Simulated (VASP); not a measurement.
O vacancy in a 80-atom supercell of Al2O3 (space group R-3c). The numbers are results of PBE GGA, VASP's PBE PAW potentials (set 64) (plane waves; VASP), not measurements. Run with PREC = Normal, LREAL = Auto, EDIFF = 1E-5, 400 eV cut-off, 1×1×1 Γ-centred mesh, Gaussian smearing of 0.050 eV, potentials Al O.

The supercell is sampled at Γ alone, which is coarse: total energies, pressure and levels can be off, energies of defects by several tenths of an eV. The +1 and -1 cells ran spin-polarised, the host and the neutral and +2 cells without spin.

The cell is small, and no image-charge or alignment corrections are applied, so charged states are rough. Cells without a magnetic element ran without spin where the electron count is even or the host is a metal, so triplet states are missed.

| charge q | E(defect, q) − E(host) (eV) |
|---|---|
| +2 | -5.710 |
| +1 | 2.884 |
| 0 | 11.549 |
| -1 | 23.416 |

In the host supercell the valence-band maximum lies at 5.831 eV and the gap is 5.86 eV.

Task: With the elements' solids or diatomic molecules as reservoirs (μ(O) = -4.944 eV), what is the formation energy of the neutral defect?

Result: E_f = 11.549 + (-4.944) = 6.60 eV. (PBE overbinds O₂, which shifts this value.)

Task: Which of these charge states are stable as the Fermi level moves from the valence to the conduction band, and where are the transition levels above the valence-band maximum?

Result: With E_f(q) = E(q) − E(host) + q(E_VBM + E_F) + const, the lowest state runs +2 → +1 → 0, with ε(+2/+1) = 2.76 eV, ε(+1/0) = 2.83 eV. The two levels lie closer together than the size of the missing image-charge corrections, so the width of the +1 range isn't settled by these runs.

Runs of the series that failed, ran out of time, didn't relax or are held back are left out.

In the +1 and -1 cells the total moment is held at one unpaired electron (NUPDOWN = 1).
